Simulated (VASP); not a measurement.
A 71-atom supercell of SiC (4h) holds Si vacancy in charge state -1. It is relaxed twice with PBE, with the total moment held at 1 and at 3 μB, and each energy is then computed with HSE06 at those fixed positions. Method: HSE06 screened hybrid, VASP's PBE PAW potentials (set 64) (plane waves; VASP). Settings: PREC = Normal, LREAL = Auto, ISYM = 0, NELECT = 285.0, EDIFF = 1E-5, 400 eV cut-off, 1×1×1 Γ-centred mesh, Gaussian smearing of 0.050 eV, potentials Si C.

The cell is charged, with a uniform compensating background. The supercell is sampled at Γ alone, which is coarse: total energies, pressure and levels can be off, energies of defects by several tenths of an eV.

Q: Which spin state lies lower, and by how much?

A: The state with 3 μB lies lower, by 0.17 eV.

The cell is a supercell with a defect, built from SiC (4h). The cell's shape comes from a PBE relaxation.
